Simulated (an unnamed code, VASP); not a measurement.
# Cross-check of HfS2 between VASP and the unnamed code, part 2 of 2

One calculation is typed for both programs; each brings its own data sets. How far apart do they land? The cell is taken from a series of runs on this material, whose earlier steps may have relaxed, scaled, displaced or heated it; both programs get it as it stands.

VASP 6.6.1 and the unnamed code.

So far: The starting structure; VASP: zone-centre phonons, PBE.

### Step 3. The unnamed code: zone-centre phonons, PBE

Level of this step: the unnamed code beside VASP: Kohn-Sham DFT, plane waves, PBE (unnamed code).

The unnamed code runs on its PAW soft_1 files.

The same cell, functional and mesh now go to the unnamed code, which takes its cutoff from its data sets.

Contents of input.yaml:

```yaml
crystal:
  lattice:
    - [3.6519282786, 0.0, 0.0]
    - [-1.8259641393, 3.1310360355, 0.0]
    - [0.0, 0.0, 29.504]
  atoms:
    - { symbol: Hf, position: [0.0, 0.0, 0.3389370933] }
    - { symbol: S, position: [0.3340970209, 0.6681940417, 0.388239379] }
    - { symbol: S, position: [0.6659029791, 0.3318059583, 0.2896348076] }
  periodic: [true, true, false]
kpoints:
  mp_grid: { grid: [9, 9, 1] }
hamiltonian:
  xc: pbe
  pseudopotentials: { kind: paw, paw: { folder: soft_1 } }
scf:
  occupations: { method: fixed }
output:
  eigenvalues: true
phonons:
  method: dfpt
```

Launch:

```sh
$ dft run input.yaml --threads 4 --pin off --max-ram 16384MiB --backend cpu --events-out ev --progress --plain --runs-dir out
```

Numbers of over 12 decimals in the logs are rounded to 6 here.

The log of the run:

```text
Warning: crystal.symmetry: narrowed to the stabiliser of the run's FFT grids — unitary ops 4 → 2. A phonons.method: dfpt run fills in the rows of the dynamical matrix that it does not solve by its symmetry operations, which is exact only for operations that map its FFT grids onto themselves: filled in by any other, the frequencies could depend on the order in which like atoms are typed, or, by more than the grids' own error, on where the crystal sits among the grids' points. Excluded: 2 operations. The run can therefore solve more perturbations, solve them on more k-points, or both, and cost more. [rest of the remark cut]
Engine: dft, aarch64-unknown-linux-gnu
Pseudopotentials: kind: paw
Pseudopotential: Hf, paw, valence charge 26, recommended cutoff 420 eV (normal), soft_1/Hf.paw
Pseudopotential: S, paw, valence charge 6, recommended cutoff 420 eV (normal), soft_1/S.paw
Functional definition: PBE
  parameter kappa = 0.804
  parameter beta = 0.066725
  exchange = pbe_x(kappa = kappa, mu = beta*pi^2/3)
  correlation = pbe_c(beta = beta)
Crystal: 3 atoms, lattice volume = 337.358 Å³
Basis set: ecut = 420 eV, 6495 PW (Γ), exchange–correlation on 50×50×400 points (8 copies of the dense FFT grid, shifted against one another)
Bands: 23, of which v1, the nominal top of the filled ones, is band 19 counted from 1 (18 counted from 0)
Symmetry: 4 space group operations
k-points: 25 of 81 (irreducible under 2 space group operations, time reversal used)
Non-local potential: Hf, projectors of the file, l = 0: 3, l = 1: 2, l = 2: 2, l = 3: 3
Non-local potential: S, projectors of the file, l = 0: 2, l = 1: 2, l = 2: 1
PAW form: soft (Blöchl's): semilocal exchange-correlation on the pseudo side does not see the compensation charge
PAW one-centre angular grid: Hf, 590 points (default); XC on 64 Gauss nodes
PAW one-centre angular grid: S, 110 points (default); XC on 64 Gauss nodes
Initial density: superposition of atomic densities (neutral atoms: chi_scale 0, normalization atom)
Initial wavefunctions: pseudopotential atomic-orbital guess
Functional: x = pbe(κ = 0.804, μ = 0.219515), c = pbe(β = 0.066725)
SCF iter   1: F=—  HF=-17531.952779 eV  |F-HF|=—  |Δ(HF+E_count)|=         —  Δρ=2.37e-2  dr2=3.09e0  ethr=3.10e-3  ⟨swp⟩=7.5  Hψ=3320  notcnv=0  defer=43
preconditioner: auto → none  [insulator: Δε(μ)=2.211 eV  Ē_g=11.532 eV  n_scr=16 (ndim 8)  ℏωp=11.1 eV  f_vac=0.773  ε∞_Penn≈1.9]
SCF iter   2: F=—  HF=-17531.275817 eV  |F-HF|=—  |Δ(HF+E_count)|=   6.77e-1  Δρ=1.29e-2  dr2=1.14e0  ethr=3.10e-3  ⟨swp⟩=4.2  Hψ=1643  notcnv=0  defer=38
SCF iter   3: F=—  HF=-17531.088462 eV  |F-HF|=—  |Δ(HF+E_count)|=   1.87e-1  Δρ=6.38e-3  dr2=2.71e-1  ethr=3.01e-3  ⟨swp⟩=4.6  Hψ=1395  notcnv=0  defer=46
SCF iter   4: F=—  HF=-17531.044235 eV  |F-HF|=—  |Δ(HF+E_count)|=   4.42e-2  Δρ=3.21e-3  dr2=2.77e-2  ethr=7.13e-4  ⟨swp⟩=3.6  Hψ=1134  notcnv=0  defer=48
SCF iter   5: F=—  HF=-17531.045739 eV  |F-HF|=—  |Δ(HF+E_count)|=   1.50e-3  Δρ=8.39e-4  dr2=1.37e-3  ethr=7.28e-5  ⟨swp⟩=3.9  Hψ=1418  notcnv=0  defer=50
SCF iter   6: F=—  HF=-17531.045220 eV  |F-HF|=—  |Δ(HF+E_count)|=   5.19e-4  Δρ=2.31e-4  dr2=2.80e-4  ethr=3.61e-6  ⟨swp⟩=2.8  Hψ=1292  notcnv=0  defer=50
SCF iter   7: F=—  HF=-17531.045167 eV  |F-HF|=—  |Δ(HF+E_count)|=   5.28e-5  Δρ=3.76e-5  dr2=1.02e-5  ethr=7.36e-7  ⟨swp⟩=3.8  Hψ=1408  notcnv=0  defer=50
SCF iter   8: F=—  HF=-17531.045166 eV  |F-HF|=—  |Δ(HF+E_count)|=   1.13e-6  Δρ=1.14e-5  dr2=8.11e-7  ethr=2.70e-8  ⟨swp⟩=3.2  Hψ=1124  notcnv=0  defer=50
SCF iter   9: F=—  HF=-17531.045137 eV  |F-HF|=—  |Δ(HF+E_count)|=   2.94e-5  Δρ=3.67e-6  dr2=1.11e-7  ethr=2.13e-9  ⟨swp⟩=3.4  Hψ=1203  notcnv=0  defer=49
SCF iter  10: F=—  HF=-17531.045137 eV  |F-HF|=—  |Δ(HF+E_count)|=   1.81e-8  Δρ=8.74e-7  dr2=4.10e-9  ethr=2.92e-10  ⟨swp⟩=3.0  Hψ=998  notcnv=0  defer=49
SCF iter  11: F=-17531.045137 eV  HF=-17531.045137 eV  |F-HF|=1.06e-10  |Δ(HF+E_count)|=  4.29e-10  Δρ=1.22e-7  dr2=3.92e-11  ethr=1.00e-12  ⟨swp⟩=21.0  Hψ=7461  notcnv=0
SCF 1 converged in 11 iterations: F = -17531.045137 eV  dr2 = 3.92e-11
  greatest PAW one-centre occupation: 0.999 electrons in one spin orbital (limit 2), on the Hf atom at site 0 (counted from 0), in its partial waves of l = 0
DFPT response loops at Γ: preconditioner auto → none (the input reference at scf.mixing.eps_inf says where Resta's filter doesn't serve); β = 0.50; Broyden in place of MSR1
SCF converged after 11 iterations
Free energy (F): -17531.045137 eV
Harris-Foulkes:  -17531.045137 eV  (|F-HF|=1.06e-10)
Internal energy: -17531.045137 eV  (E = F + TS)
E sigma→0 (E₀):  -17531.045137 eV
Fermi energy:    -6.338853 eV
--- Per-component energies (eV) ---
  E_band       = -790.738109
  E_kinetic    = 615.352898
  E_local      = -79379.981913  (includes V_loc(G=0)·N_el)
  E_nonlocal   = 129.965005
  E_hartree    = 39170.802238
  E_xc         = -443.573270
  E_vxc        = -419.095644  (∫ρ·V_xc dr)
  E_paw        = -8914.679949  (= ΣΔE_a)
  E_vpaw       = -78.583608  (= ΣTr[D̂ρ^β])
  E_aug_tail   = 0.000081  (compensation charges beyond the density's cutoff)
  E_ewald      = 31291.069773
  E_smearing   = -0.000000  (= −TS)
  E_closure    = 0.000000  (closes the sum)
  Σ components = -17531.045137   (vs F -17531.045137, Δ=0.00e0)
--- Band table (eV; the first three rows and the last of 25) ---
  k-point 0: bands = [... 15 lower, -8.9327, -7.2533, -6.3942, -6.3389, -4.3456, -4.2623, -3.5922, -1.0662]
  k-point 1: bands = [... 15 lower, -8.9241, -7.1611, -6.9857, -6.7239, -4.2840, -3.9286, -3.3270, -1.2855]
  k-point 2: bands = [... 15 lower, -8.7833, -8.4871, -7.2141, -6.8474, -4.5998, -3.2171, -2.8397, -1.4391]
  k-point 24: bands = [... 15 lower, -8.9034, -8.6214, -8.3587, -7.3460, -3.8116, -3.4327, -2.2351, -1.1888]
--- Phonons (Γ-DFPT): 9 representative perturbations + reference, on 25 of 81 k-points (Σ response iterations 40) ---
  ASR residual: 1.239e-4 → 0.000e0 eV/Å²; symmetrization residual: 6.092e-6 eV/Å²
  The last average, over the group as it would stand without the narrowing to the FFT grids, took up to 2.220e-6 eV/Å² of the zone centre's force constants
  ASR residual per site (eV/Å²): 1.24e-4 3.56e-5 5.51e-5
  Γ frequencies (cm⁻¹): 0.00 0.00 0.00 141.32 143.44 249.63 250.92 316.60 316.95
  non-analytic LO–TO correction: not included (Born effective charges unavailable; polar crystals: no LO–TO splitting at Γ)
```

Wall time 59 s (4 threads of Arm Neoverse V2, shared host); peak memory 1.1 GiB.

In the SCF lines HF is the Harris–Foulkes energy and dr2 the Hartree energy of the density residual, in eV; the loop may stop once dr2 is under the threshold and the program's other checks hold. Hψ counts applications of the Hamiltonian.

### Step 4. Comparison

Known differences besides the potentials themselves: fixed occupations in the unnamed code, narrow Gaussian smearing in VASP; the unnamed code cuts the interaction across the vacuum, VASP repeats the sheet without a dipole correction; the data sets hold 38 valence electrons in the unnamed code (on its PAW soft_1 files) and 22 in VASP; the cutoff is 420 eV in the unnamed code and 500 eV in VASP. Total energies have different zeros and are not compared.

Compared:

```tsv
quantity	unnamed code	VASP	difference
optical mode 1 (cm⁻¹)	141.3	138.8	+1.83 %
optical mode 2 (cm⁻¹)	143.4	141.3	+1.52 %
optical mode 3 (cm⁻¹)	249.6	248.9	+0.31 %
optical mode 4 (cm⁻¹)	250.9	250.1	+0.35 %
optical mode 5 (cm⁻¹)	316.6	316.1	+0.15 %
optical mode 6 (cm⁻¹)	316.9	317.1	-0.05 %
```

Modes are paired by rising frequency, not by their patterns, so a pair may set unlike modes beside each other; they are those without the splitting of longitudinal modes. Where the cell holds vacuum, a pressure given here is an average over it and none of the material.

### Step 5. Summary of results

```
r.m.s. difference of the optical zone-centre modes, each program's sorted by frequency (zone-centre phonons, PBE) : 1.5 cm⁻¹
difference in optical mode 1 (zone-centre phonons, PBE)                                                           : +1.8 %
```

What this shows: The r.m.s. difference of the optical zone-centre modes, each program's sorted by frequency is 1.5 cm⁻¹ (zone-centre phonons, PBE). The data sets hold unlike numbers of valence electrons (38 in the unnamed code and 22 in VASP), so part of the differences may come from the potentials. Among the rows given in per cent, the largest difference of the zone-centre phonons, PBE pair is in optical mode 1, +1.8 %. Such differences can come from data sets, numerical settings and the points named under the comparisons, not from the functional's error against experiment.

[Lines on the potential files, build, host, timing and source positions are cut from VASP's logs without a mark.]

[Logs are printed without paths, hosts, clocks, repeated set-up lines and the standing remarks that a program may print on its own settings, such as how far it seeks lower states.]

[Hosts, paths, dates, database ids (printed as entryN), source tags and the programs' standing remarks are cut or masked in the printed files.]

[VASP runs that did not converge can be left out without a line of their own.]
